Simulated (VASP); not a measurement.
Given:

```xyz
3
Lattice="0.0000 3.3327 3.3327 3.3327 0.0000 3.3327 3.3327 3.3327 0.0000" Properties=species:S:1:pos:R:3 pbc="T T T"
Mg     1.6663     1.6663     1.6663
Mg     4.9990     4.9990     4.9990
Sn     3.3327     6.6653     3.3327
```

All values below come from PBE GGA with D4 dispersion, VASP's PBE PAW potentials (set 64) (plane waves; VASP 6.6.1). Run with 520 eV cut-off, 8×8×8 Γ-centred mesh, first-order Methfessel-Paxton smearing of 0.10 eV, potentials Mg Sn_d.

Task: Give the stress tensor in GPa (positive for a compressed cell).

Result: 
```
1.43  0.00  0.00
0.00  1.43  0.00
0.00  0.00  1.43
```
The pressure is its mean diagonal, 1.43 GPa.

The compound is Mg2Sn in the antifluorite structure. This cell is one point of a volume scan, at 0.97 of the reference volume.
